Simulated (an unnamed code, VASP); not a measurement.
LuN in VASP and in the unnamed code

Contents of INCAR:

```
SYSTEM = LuN
  ALGO = Normal
  DIPOL = 0.5 0.5 0.500
  EDIFF = 1E-7
  EDIFFG = -0.01
  ENCUT = 520
  GGA = PE
  IBRION = 2
  IDIPOL = 3
  ISIF = 2
  ISMEAR = 0
  IVDW = 12
  LASPH = .True.
  LCHARG = .False.
  LDIPOL = .True.
  LREAL = .False.
  LWAVE = .False.
  NELM = 60
  NSW = 60
  PREC = Accurate
  SIGMA = 0.1
```

File KPOINTS:

```
k-points
0
Gamma
  14 14 1
  0 0 0
```

The input POSCAR:

```
LuN
1.0
    3.1369051728      0.0000000000      0.0000000000
    0.0000000000      3.2009236457      0.0000000000
    0.0000000000      0.0000000000     28.0000000000
Lu N
1 1
Direct
    0.0000000000      0.0000000000      0.5000000000
    0.5000000000      0.5000000000      0.5000000000
```

Input for the unnamed code:

```yaml
crystal:
  lattice:
    - [3.1369051728, 0.0, 0.0]
    - [0.0, 3.2009236457, 0.0]
    - [0.0, 0.0, 28.0]
  atoms:
    - { symbol: Lu, position: [0.0, 0.0, 0.5] }
    - { symbol: "N", position: [0.5, 0.5, 0.5] }
  periodic: [true, true, false]
basis:
  ecutwfc: 420
kpoints:
  mp_grid: { grid: [14, 14, 1] }
  band_path:
    path:
      - [0, 0, 0]
      - [0.5, 0, 0]
      - [0.5, 0.5, 0]
      - [0, 0.5, 0]
      - [0, 0, 0]
      - [0.5, 0.5, 0]
    npoints: 8
hamiltonian:
  xc: pbe
  dispersion: d3bj
scf:
  occupations: { method: gaussian, width: 0.1 }
output:
  forces: true
  stress: true
  eigenvalues: true
  write_density: true
  write_potential: true
  elf: true
  volumetric_format: npy
relax:
  adjacent_minimum: "off"
  f_tol: 0.01
  max_steps: 40
```

Change from the starting cell: strain along x -0.020, atoms relaxed.

Alike in both runs: task relaxation of the atoms; functional PBE; dispersion D3(BJ); k mesh 14 × 14 × 1; occupations gaussian, width 0.1 eV; no spin polarisation.

|  | VASP | unnamed code |
| --- | --- | --- |
| version | VASP 6.6.1 | unnamed code |
| potentials or method | VASP PAW PBE potentials, release 64 (Lu, N) | scalar-relativistic, plane waves, PAW |
| plane-wave cutoff (eV) | 520 | 420 |
| valence electrons in the cell | 30 | 30 |

|  | VASP | unnamed code | unnamed code less VASP |
| --- | --- | --- | --- |
| gap on the k mesh at the Fermi level, each at its own relaxed structure (eV) | none | none | - |
| work function, face that differs most (eV) | 2.81 | 2.82 | +0.002 |

A gap of «none» marks a metal or a gap that the smearing closes. The unnamed code warned: «stress_scf_threshold_loose».

Caveats: the relaxation stopped at its first step, so nothing moved. The runs have no spin-orbit coupling, so splittings on Lu are missing.

Time and hardware:

- unnamed code: 17 s of wall time on 2 threads of an Intel Xeon 6975P-C (Granite Rapids), started by `dft run input.yaml --threads 2 --pin off --max-ram 4096MiB --backend cpu --events-out ev --progress --plain --runs-dir out`.

Each time is that of a single run on a host shared with other jobs, which can slow it. The unnamed code's time covers its whole relaxation. The unnamed code was a development build. These times show the scale of the cost.
